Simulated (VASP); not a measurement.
OSZICAR of a VASP run on CaSr₁₁Ti₁₂O₃₆:

### OSZICAR
```
...
RMM:   5    -0.470349131228E+03    0.44903E-04   -0.10089E-03  1357   0.677E-02    0.456E-02
RMM:   6    -0.470349169114E+03   -0.37887E-04   -0.42942E-04  1491   0.365E-02    0.286E-02
RMM:   7    -0.470349182971E+03   -0.13857E-04   -0.18359E-04  1315   0.227E-02    0.209E-02
RMM:   8    -0.470349191656E+03   -0.86851E-05   -0.12840E-04  1125   0.191E-02    0.874E-03
RMM:   9    -0.470349198584E+03   -0.69283E-05   -0.84335E-05  1030   0.163E-02
  92 F= -.47034920E+03 E0= -.47034920E+03  d E =-.481840E-02  mag=     1.0000
       N       E                     dE             d eps       ncg     rms          rms(c)
DAV:   1    -0.470348627714E+03    0.56394E-03   -0.14033E+00   960   0.272E+00    0.245E-01
RMM:   2    -0.470351238654E+03   -0.26109E-02   -0.30610E-02   945   0.459E-01    0.193E-01
RMM:   3    -0.470351856406E+03   -0.61775E-03   -0.70615E-03  1208   0.196E-01    0.112E-01
RMM:   4    -0.470351875677E+03   -0.19271E-04   -0.15343E-03  1364   0.883E-02    0.859E-02
RMM:   5    -0.470351858477E+03    0.17200E-04   -0.60724E-04  1357   0.514E-02    0.259E-02
RMM:   6    -0.470351881433E+03   -0.22956E-04   -0.29041E-04  1401   0.291E-02    0.186E-02
RMM:   7    -0.470351891527E+03   -0.10094E-04   -0.13396E-04  1122   0.188E-02    0.125E-02
RMM:   8    -0.470351898627E+03   -0.71006E-05   -0.89398E-05   973   0.155E-02
  93 F= -.47035190E+03 E0= -.47035190E+03  d E =-.270004E-02  mag=     1.0000
       N       E                     dE             d eps       ncg     rms          rms(c)
DAV:   1    -0.470351668142E+03    0.22339E-03   -0.44332E-01   960   0.153E+00    0.138E-01
RMM:   2    -0.470352517142E+03   -0.84900E-03   -0.98975E-03   975   0.259E-01    0.110E-01
RMM:   3    -0.470352713877E+03   -0.19674E-03   -0.22557E-03  1242   0.110E-01    0.634E-02
RMM:   4    -0.470352723311E+03   -0.94340E-05   -0.52497E-04  1347   0.504E-02    0.486E-02
RMM:   5    -0.470352721832E+03    0.14787E-05   -0.23111E-04  1301   0.302E-02    0.147E-02
RMM:   6    -0.470352732365E+03   -0.10533E-04   -0.12884E-04   998   0.176E-02    0.100E-02
RMM:   7    -0.470352736155E+03   -0.37895E-05   -0.57073E-05   840   0.122E-02
  94 F= -.47035274E+03 E0= -.47035274E+03  d E =-.353757E-02  mag=     1.0000
       N       E                     dE             d eps       ncg     rms          rms(c)
DAV:   1    -0.470348770949E+03    0.39614E-02   -0.17729E+00   960   0.306E+00    0.277E-01
RMM:   2    -0.470352045557E+03   -0.32746E-02   -0.38363E-02   933   0.516E-01    0.218E-01
RMM:   3    -0.470352832538E+03   -0.78698E-03   -0.89319E-03  1187   0.220E-01    0.126E-01
RMM:   4    -0.470352854898E+03   -0.22359E-04   -0.18957E-03  1358   0.995E-02    0.978E-02
RMM:   5    -0.470352831507E+03    0.23390E-04   -0.73896E-04  1346   0.574E-02    0.295E-02
RMM:   6    -0.470352856739E+03   -0.25232E-04   -0.32888E-04  1452   0.313E-02    0.206E-02
RMM:   7    -0.470352867881E+03   -0.11142E-04   -0.14745E-04  1168   0.193E-02    0.141E-02
RMM:   8    -0.470352875192E+03   -0.73109E-05   -0.93564E-05   969   0.157E-02
  95 F= -.47035288E+03 E0= -.47035288E+03  d E =-.367661E-02  mag=     1.0000
       N       E                     dE             d eps       ncg     rms          rms(c)
DAV:   1    -0.470352101987E+03    0.76589E-03   -0.45503E-01   960   0.155E+00    0.140E-01
RMM:   2    -0.470352913573E+03   -0.81159E-03   -0.95655E-03   928   0.261E-01    0.111E-01
RMM:   3    -0.470353090782E+03   -0.17721E-03   -0.20470E-03  1011   0.111E-01    0.634E-02
RMM:   4    -0.470353092274E+03   -0.14919E-05   -0.44527E-04  1136   0.517E-02    0.499E-02
RMM:   5    -0.470353080677E+03    0.11597E-04   -0.14120E-04   988   0.276E-02    0.143E-02
RMM:   6    -0.470353084071E+03   -0.33935E-05   -0.51407E-05   780   0.142E-02
  96 F= -.47035308E+03 E0= -.47035308E+03  d E =-.388549E-02  mag=     1.0000
       N       E                     dE             d eps       ncg     rms          rms(c)
DAV:   1    -0.470351927566E+03    0.11531E-02   -0.13364E+00   928   0.265E+00    0.234E-01
RMM:   2    -0.470354452491E+03   -0.25249E-02   -0.29007E-02   928   0.456E-01    0.247E-01
RMM:   3    -0.470355091064E+03   -0.63857E-03   -0.67188E-03  1116   0.196E-01    0.138E-01
RMM:   4    -0.470355104231E+03   -0.13167E-04   -0.13848E-03  1301   0.874E-02    0.124E-01
RMM:   5    -0.470355072559E+03    0.31672E-04   -0.53943E-04  1254   0.523E-02    0.418E-02
RMM:   6    -0.470355091862E+03   -0.19303E-04   -0.20427E-04  1253   0.269E-02    0.321E-02
RMM:   7    -0.470355095081E+03   -0.32186E-05   -0.81936E-05   912   0.148E-02
  97 F= -.47035510E+03 E0= -.47035510E+03  d E =-.201101E-02  mag=     1.0000
       N       E                     dE             d eps       ncg     rms          rms(c)
DAV:   1    -0.470354222724E+03    0.86914E-03   -0.63825E-01   944   0.183E+00    0.167E-01
RMM:   2    -0.470355482527E+03   -0.12598E-02   -0.14348E-02   939   0.317E-01    0.173E-01
RMM:   3    -0.470355812437E+03   -0.32991E-03   -0.34509E-03  1217   0.137E-01    0.977E-02
RMM:   4    -0.470355824843E+03   -0.12406E-04   -0.71391E-04  1345   0.603E-02    0.881E-02
RMM:   5    -0.470355814857E+03    0.99858E-05   -0.31150E-04  1299   0.374E-02    0.320E-02
RMM:   6    -0.470355827940E+03   -0.13083E-04   -0.14192E-04  1131   0.203E-02    0.231E-02
RMM:   7    -0.470355830726E+03   -0.27859E-05   -0.62165E-05   828   0.129E-02
  98 F= -.47035583E+03 E0= -.47035583E+03  d E =-.274666E-02  mag=     1.0000
       N       E                     dE             d eps       ncg     rms          rms(c)
DAV:   1    -0.470349459786E+03    0.63682E-02   -0.25472E+00   936   0.366E+00    0.328E-01
RMM:   2    -0.470354373263E+03   -0.49135E-02   -0.56191E-02   930   0.631E-01    0.341E-01
RMM:   3    -0.470355652993E+03   -0.12797E-02   -0.13409E-02  1188   0.273E-01    0.191E-01
RMM:   4    -0.470355702133E+03   -0.49140E-04   -0.27911E-03  1357   0.121E-01    0.171E-01
RMM:   5    -0.470355650714E+03    0.51419E-04   -0.11022E-03  1327   0.726E-02    0.598E-02
RMM:   6    -0.470355693773E+03   -0.43059E-04   -0.45175E-04  1451   0.394E-02    0.449E-02
RMM:   7    -0.470355703855E+03   -0.10083E-04   -0.18907E-04  1357   0.231E-02    0.328E-02
RMM:   8    -0.470355708722E+03   -0.48663E-05   -0.13247E-04  1219   0.195E-02    0.146E-02
RMM:   9    -0.470355715256E+03   -0.65348E-05   -0.84199E-05   991   0.157E-02
  99 F= -.47035572E+03 E0= -.47035572E+03  d E =-.263119E-02  mag=     1.0000
       N       E                     dE             d eps       ncg     rms          rms(c)
DAV:   1    -0.470353527517E+03    0.21812E-02   -0.10812E+00   928   0.238E+00    0.210E-01
RMM:   2    -0.470355567918E+03   -0.20404E-02   -0.23425E-02   928   0.411E-01    0.223E-01
RMM:   3    -0.470356064552E+03   -0.49663E-03   -0.52681E-03  1026   0.177E-01    0.124E-01
RMM:   4    -0.470356070864E+03   -0.63125E-05   -0.10827E-03  1224   0.792E-02    0.111E-01
RMM:   5    -0.470356040897E+03    0.29968E-04   -0.38839E-04  1130   0.458E-02    0.362E-02
RMM:   6    -0.470356052189E+03   -0.11292E-04   -0.12208E-04  1060   0.216E-02    0.284E-02
RMM:   7    -0.470356052082E+03    0.10654E-06   -0.34827E-05   646   0.113E-02
 100 F= -.47035605E+03 E0= -.47035605E+03  d E =-.296801E-02  mag=     1.0000
       N       E                     dE             d eps       ncg     rms          rms(c)
DAV:   1    -0.470355772976E+03    0.27921E-03   -0.82270E-01   928   0.207E+00    0.180E-01
RMM:   2    -0.470357314431E+03   -0.15415E-02   -0.17611E-02   930   0.353E-01    0.192E-01
RMM:   3    -0.470357696144E+03   -0.38171E-03   -0.40346E-03  1109   0.152E-01    0.106E-01
RMM:   4    -0.470357704129E+03   -0.79852E-05   -0.84895E-04  1265   0.681E-02    0.957E-02
RMM:   5    -0.470357680699E+03    0.23430E-04   -0.31962E-04  1193   0.397E-02    0.336E-02
RMM:   6    -0.470357692825E+03   -0.12126E-04   -0.12707E-04  1031   0.202E-02    0.252E-02
RMM:   7    -0.470357694344E+03   -0.15182E-05   -0.46699E-05   722   0.116E-02
 101 F= -.47035769E+03 E0= -.47035769E+03  d E =-.164226E-02  mag=     1.0000
       N       E                     dE             d eps       ncg     rms          rms(c)
DAV:   1    -0.470354617316E+03    0.30755E-02   -0.17556E+00   928   0.303E+00    0.267E-01
RMM:   2    -0.470357996676E+03   -0.33794E-02   -0.38481E-02   930   0.519E-01    0.281E-01
RMM:   3    -0.470358865044E+03   -0.86837E-03   -0.91442E-03  1185   0.225E-01    0.155E-01
RMM:   4    -0.470358891733E+03   -0.26690E-04   -0.18988E-03  1370   0.982E-02    0.139E-01
RMM:   5    -0.470358848478E+03    0.43256E-04   -0.73355E-04  1324   0.579E-02    0.496E-02
RMM:   6    -0.470358878791E+03   -0.30314E-04   -0.31197E-04  1393   0.315E-02    0.370E-02
RMM:   7    -0.470358885931E+03   -0.71392E-05   -0.13336E-04  1191   0.186E-02    0.273E-02
RMM:   8    -0.470358889626E+03   -0.36958E-05   -0.91787E-05   989   0.154E-02
 102 F= -.47035889E+03 E0= -.47035889E+03  d E =-.283754E-02  mag=     1.0000
       N       E                     dE             d eps       ncg     rms          rms(c)
DAV:   1    -0.470357907413E+03    0.97852E-03   -0.10798E+00   960   0.238E+00    0.228E-01
RMM:   2    -0.470359953121E+03   -0.20457E-02   -0.24847E-02   942   0.416E-01    0.251E-01
RMM:   3    -0.470360478547E+03   -0.52543E-03   -0.59140E-03  1214   0.181E-01    0.140E-01
RMM:   4    -0.470360463955E+03    0.14592E-04   -0.12577E-03  1362   0.796E-02    0.122E-01
RMM:   5    -0.470360431211E+03    0.32744E-04   -0.53054E-04  1338   0.483E-02    0.492E-02
RMM:   6    -0.470360450321E+03   -0.19110E-04   -0.23794E-04  1332   0.276E-02    0.345E-02
RMM:   7    -0.470360456120E+03   -0.57993E-05   -0.11734E-04  1072   0.178E-02    0.242E-02
RMM:   8    -0.470360460199E+03   -0.40788E-05   -0.79970E-05   882   0.141E-02
 103 F= -.47036046E+03 E0= -.47036046E+03  d E =-.157057E-02  mag=     1.0000
```

Problem. Which electronic solver shows in the log?

Solution. Each ionic step opens with blocked Davidson (DAV) and goes on with RMM-DIIS (RMM), the pattern of ALGO = Fast. The INCAR had ALGO = Fast.

Problem. How was spin treated?

Solution. Collinear spin (ISPIN = 2): the summary line carries one mag value, 1.00 μB in the cell.

Problem. Can the final energy be trusted as converged?

Solution. Self-consistency was reached in the last ionic step. It stopped with EDIFF = 1E-5, NELM = 100, NSW = 120 and EDIFFG = -0.03 after 103 ionic steps (PBE GGA, plane waves, VASP's PBE PAW potentials (set 64)).  The cell is charged, with a uniform compensating background. The supercell is sampled at Γ alone, which is coarse: total energies, pressure and levels can be off, energies of defects by several tenths of an eV.

The cell is a supercell with a defect, built from SrTiO3 (cubic perovskite, the ideal cubic form; the compound is cubic at room temperature and distorts at low temperature): Ca_Sr, charge -1. The atoms relaxed off their ideal cubic sites in a fixed cell. Ca replaces Sr with the same valence, and the extra electron is spread over the 3d states of one layer of four Ti atoms, not bound at the Ca. The total moment is imposed (NUPDOWN = 1), which fits the one unpaired extra electron: the highest filled level lies below the lowest empty level of either spin.
